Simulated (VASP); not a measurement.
CsPbI3 (cubic perovskite): the cohesive energy from VASP (plane waves, PAW) at several levels of theory. Atoms are spin-polarised in a large box without symmetry, with the spin fixed by Hund's rule, and may not be in the lowest state of each functional; no zero-point energy is added. Spin-orbit coupling is left out, which shifts such energies by up to tenths of an eV for the heavy elements here.

```tsv
level	cohesive energy (eV/atom)
PBE	2.55
PBEsol	2.73
r2SCAN	2.60
```

The cell of the PBE run:

```xyz
5
Lattice="6.4086 0.0000 0.0000 0.0000 6.4086 0.0000 0.0000 0.0000 6.4086" Properties=species:S:1:pos:R:3 pbc="T T T"
Cs     0.0000     0.0000     0.0000
Pb     3.2043     3.2043     3.2043
I      3.2043     0.0000     3.2043
I      0.0000     3.2043     3.2043
I      3.2043     3.2043     0.0000
```

Only levels that ran to the end are used. Left out are those held back, those with too coarse a band path, GW runs whose mesh misses a band edge, hybrids' fits of cells that aren't cubic and levels without matching references; a question may draw on a part of the rest.
